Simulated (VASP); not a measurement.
A 63-atom supercell of SiC (zinc blende) holds Cr on the Si site with a neighbouring C vacancy in charge state +0. It is relaxed twice, once without spin polarisation (0 μB) and once spin-polarised with the total moment held at 2 μB. These are PBE GGA, VASP's PBE PAW potentials (set 64) (plane waves; VASP) values and carry that method's errors. Run with PREC = Normal, LREAL = Auto, ISYM = 0, EDIFF = 1E-5, 400 eV cut-off, 1×1×1 Γ-centred mesh, Gaussian smearing of 0.050 eV, potentials Si C Cr_pv.

The supercell is sampled at Γ alone, which is coarse: total energies, pressure and levels can be off, energies of defects by several tenths of an eV.

Question: Which spin state lies lower, and by how much?

Answer: The state with 2 μB lies lower, by 0.95 eV.

The cell is a supercell with a defect, built from SiC (zinc blende). The 0 μB run is not spin-polarised, so a state with opposed local moments that cancel was not tried.
